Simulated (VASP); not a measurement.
Here is the system:

```
CELL_PARAMETERS angstrom
      1.88500    -3.26492     0.00000
      1.88500     3.26492     0.00000
      0.00000     0.00000    12.16000
ATOMIC_POSITIONS crystal
  La 0.00000 0.00000 0.50000
  La 0.00000 0.00000 0.00000
  La 0.33333 0.66667 0.25000
  La 0.66667 0.33333 0.75000
```

Calculation: PBE GGA, VASP's PBE PAW potentials (set 64) (plane waves; VASP). Settings: 400 eV cut-off, 7×7×2 Γ-centred mesh, first-order Methfessel-Paxton smearing of 0.10 eV, potentials La.

Problem. The ions, cell shape and volume are relaxed. Give the cell that the relaxation ends in.

Solution. 
```
CELL_PARAMETERS angstrom
      1.87132    -3.24122     0.00000
      1.87132     3.24122     0.00000
      0.00000     0.00000    12.20292
ATOMIC_POSITIONS crystal
  La 0.00000 0.00000 0.50000
  La 0.00000 0.00000 0.00000
  La 0.33333 0.66667 0.25000
  La 0.66667 0.33333 0.75000
```
Space group P6_3/mmc (194), at a tolerance of 0.03 Å.

Problem. How do energy and volume change from the first to the last step?

Solution. The energy (σ→0) changes by -1.0 meV/atom and the volume by -1.1 %, in 6 ionic steps.

The compound is La in the dhcp structure. This run relaxes it. Symmetry was kept, so distortions that lower it aren't found.
